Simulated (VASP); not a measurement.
VASP runs on ZrO₂ (space group P2_1/c) share one base input (PBE GGA, plane waves, VASP's PBE PAW potentials (set 64)) and change the settings named in each case.

### KPOINTS
```
Automatic mesh
0
Gamma
3 3 3
0 0 0
```

INCAR:
```
! general
SYSTEM   =  ZrO2
PREC     =  Accurate
ENCUT    =  400   ! plane-wave cut-off (eV)
LREAL    =  .False.   ! projection in real space or not
LASPH    =  .True.

! electronic loop
EDIFF    =  1E-6
NELM     =  100   ! most electronic steps
ALGO     =  Normal   ! blocked Davidson
LMAXMIX  =  4   ! l cut-off of mixed one-centre charges

! smearing
ISMEAR   =  -1   ! Fermi-Dirac
SIGMA    =  0.05   ! width (eV)

! functional
GGA      =  PE   ! PBE

! ions
ISIF     =  2   ! forces and stress, cell fixed

! output
LWAVE    =  .False.
LCHARG   =  .False.
```

**POSCAR**
```
ZrO2
1
    5.1086350000     0.0000000000     0.0000000000
    0.0000000000     5.1821030000     0.0000000000
   -0.8661750000     0.0000000000     5.2113050000
Zr O
4 8
Direct
  0.7236900000   0.9578500000   0.7904000000
  0.2763100000   0.0421500000   0.2096000000
  0.2763100000   0.4578500000   0.7096000000
  0.7236900000   0.5421500000   0.2904000000
  0.0692100000   0.1662900000   0.8438300000
  0.9307900000   0.8337100000   0.1561700000
  0.9307900000   0.6662900000   0.6561700000
  0.0692100000   0.3337100000   0.3438300000
  0.5507000000   0.2574200000   0.0214000000
  0.4493000000   0.7425800000   0.9786000000
  0.4493000000   0.7574200000   0.4786000000
  0.5507000000   0.2425800000   0.5214000000
```

POTCAR, in this order: Zr_sv O (PBE.64 set). Program: vasp_std.

```tsv
change	E(σ→0) (eV/atom)	pressure (GPa)	largest force (eV/Å)
base run	-9.5895	4.65	0.215
KPOINTS 1×1×1 Γ-centred mesh	-9.3961	8.34	0.768
KPOINTS 1×1×1 Γ-centred mesh shifted by (0.5, 0.5, 0.5)	-9.6736	3.10	1.154
KPOINTS 2×2×2 Γ-centred mesh	-9.5869	(withheld)	(withheld)
KPOINTS 2×2×2 Γ-centred mesh shifted by (0.5, 0.5, 0.5)	-9.5930	4.62	0.226
KPOINTS 3×3×3 Γ-centred mesh shifted by (0.5, 0.5, 0.5)	-9.5896	4.65	0.215
KPOINTS 3×3×3 Γ-centred mesh shifted by (0, 0, 0.5)	-9.5894	4.64	0.215
```

What belongs in the gaps?

- KPOINTS 2×2×2 Γ-centred mesh, pressure (GPa): 4.71
- KPOINTS 2×2×2 Γ-centred mesh, largest force (eV/Å): 0.199

Energies of different potentials or functionals have different zeros.  At 400 eV the pressure can carry a Pulay error.

Left out are runs that ran out of time, are held back, or changed the cell or the kind of run, fixed moments of cells without a moment, rows past the twelfth, gaps on odd meshes, pressures of charged cells and columns that move by less than the noise.

The structure comes from a computed database's entry for monoclinic ZrO2 (baddeleyite). The cell was not relaxed at this level, forces remain on its atoms, its lattice was scaled by up to 2.5 %.
